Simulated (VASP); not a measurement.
Output of a VASP run:

### OSZICAR
```
       N       E                     dE             d eps       ncg     rms          rms(c)
DAV:   1     0.258511612891E+02    0.25851E+02   -0.35002E+03   568   0.793E+02
DAV:   2    -0.424572610455E+01   -0.30097E+02   -0.29087E+02   712   0.100E+02
DAV:   3    -0.530446796462E+01   -0.10587E+01   -0.10587E+01   688   0.252E+01
DAV:   4    -0.530812325915E+01   -0.36553E-02   -0.36553E-02   888   0.166E+00
DAV:   5    -0.530812605751E+01   -0.27984E-05   -0.27984E-05   696   0.369E-02    0.290E+00
DAV:   6    -0.502384713406E+01    0.28428E+00   -0.64209E-01   608   0.375E+00    0.180E+00
DAV:   7    -0.498342044124E+01    0.40427E-01   -0.24291E-01   712   0.247E+00    0.928E-01
DAV:   8    -0.498385698711E+01   -0.43655E-03   -0.98740E-03   632   0.802E-01    0.227E-01
DAV:   9    -0.498380364466E+01    0.53342E-04   -0.13972E-04   736   0.889E-02    0.136E-01
DAV:  10    -0.498382300482E+01   -0.19360E-04   -0.21910E-04   728   0.836E-02    0.294E-02
DAV:  11    -0.498381645688E+01    0.65479E-05   -0.28683E-05   632   0.273E-02    0.108E-02
DAV:  12    -0.498381666876E+01   -0.21188E-06   -0.20377E-06   768   0.893E-03    0.127E-03
DAV:  13    -0.498381664107E+01    0.27690E-07   -0.14959E-08   416   0.106E-03
   1 F= -.49838166E+01 E0= -.49838166E+01  d E =0.000000E+00
```

OUTCAR:
```
------------------------ aborting loop because EDIFF is reached ----------------------------------------
  FORCE on cell =-STRESS in cart. coord.  units (eV):
  Direction    XX          YY          ZZ          XY          YZ          ZX
  --------------------------------------------------------------------------------------
  Total        0.0012118      0.0012118      0.0012118      0.0000000      0.0000000      0.0000000
  in kB        0.0472933      0.0472933      0.0472933      0.0000000      0.0000000      0.0000000
  external PRESSURE =       0.0472933 kB  Pullay stress =       0.0000000 kB
  volume of cell :       41.05
      direct lattice vectors                 reciprocal lattice vectors
     0.000000000  2.738053639  2.738053639    -0.182611470  0.182611470  0.182611470
     2.738053639  0.000000000  2.738053639     0.182611470 -0.182611470  0.182611470
     2.738053639  2.738053639  0.000000000     0.182611470  0.182611470 -0.182611470
 POSITION                                       TOTAL-FORCE (eV/Angst)
 -----------------------------------------------------------------------------------
      0.00000      0.00000      0.00000         0.000000      0.000000      0.000000
      2.73805      2.73805      2.73805        -0.000000     -0.000000      0.000000
 -----------------------------------------------------------------------------------
    total drift:                               -0.000000     -0.000000      0.000000
  FREE ENERGIE OF THE ION-ELECTRON SYSTEM (eV)
  ---------------------------------------------------
  free  energy   TOTEN  =        -4.9838166411 eV

  energy  without entropy=       -4.9838166411  energy(sigma->0) =       -4.98381664

 total charge

# of ion       s       p       d       tot
------------------------------------------
    1        0.142   0.120   0.033   0.295
    2        1.438   2.499   0.012   3.949
--------------------------------------------------
tot          1.580   2.619   0.045   4.243
```
(Selected blocks of OUTCAR.)

File POSCAR:
```
MgSe
1
    0.0000000000     2.7380536391     2.7380536391
    2.7380536391     0.0000000000     2.7380536391
    2.7380536391     2.7380536391     0.0000000000
Mg Se
1 1
Direct
  0.0000000000   0.0000000000   0.0000000000
  0.5000000000   0.5000000000   0.5000000000
```

Task: Reconstruct the remaining input files.

Result: Several could match; the one computed here: the input of the run itself, rev-vdW-DF2, plane waves, VASP's PBE PAW potentials (set 64).

### KPOINTS
```
kpoints
0
Gamma
  9 9 9
```

### INCAR
```
! general
SYSTEM   = MgSe
PREC     = Accurate
ENCUT    = 520
LREAL    = .False.
LASPH    = .True.   ! aspherical one-centre terms

! electronic loop
EDIFF    = 1E-7
NELM     = 100   ! most electronic steps
ALGO     = Normal   ! blocked Davidson
LMAXMIX  = 4   ! l cut-off of mixed one-centre charges

! smearing
ISMEAR   = -5   ! tetrahedra, Bloechl

! functional
GGA      = MK
LUSE_VDW = .True.
AGGAC    = 0.0
PARAM1   = 0.1234568
PARAM2   = 0.7114
ZAB_VDW  = -1.8867

! ions
ISIF     = 2   ! forces and stress, cell fixed

! output
LWAVE    = .False.
LCHARG   = .True.
LORBIT   = 11   ! lm-projected
NEDOS    = 601   ! DOS grid
```

POTCAR, in this order: Mg Se (PBE.64 set). Program: vasp_std.

The compound is MgSe in the rock salt structure. It was relaxed first.
